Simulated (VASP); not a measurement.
Data:

```
CELL_PARAMETERS angstrom
      0.00000     2.35548     2.39081
      2.39081     0.00000     2.39081
      2.39081     2.35548     0.00000
ATOMIC_POSITIONS crystal
  Zr 0.00000 0.00000 0.00000
  C  0.50000 0.50000 0.50000
```

These are PBE GGA, VASP's PBE PAW potentials (set 64) (plane waves; VASP) values and carry that method's errors. Settings: 600 eV cut-off, 12×12×12 Γ-centred mesh, first-order Methfessel-Paxton smearing of 0.10 eV, potentials Zr_sv C.

Problem. Give the stress tensor in GPa (positive for a compressed cell).

Solution. 
```
-7.73   0.00   0.00
 0.00  -3.18   0.00
 0.00   0.00  -7.73
```
The pressure is its mean diagonal, -6.22 GPa.

The compound is ZrC in the rock salt structure. This cell was strained or had an atom moved on purpose.
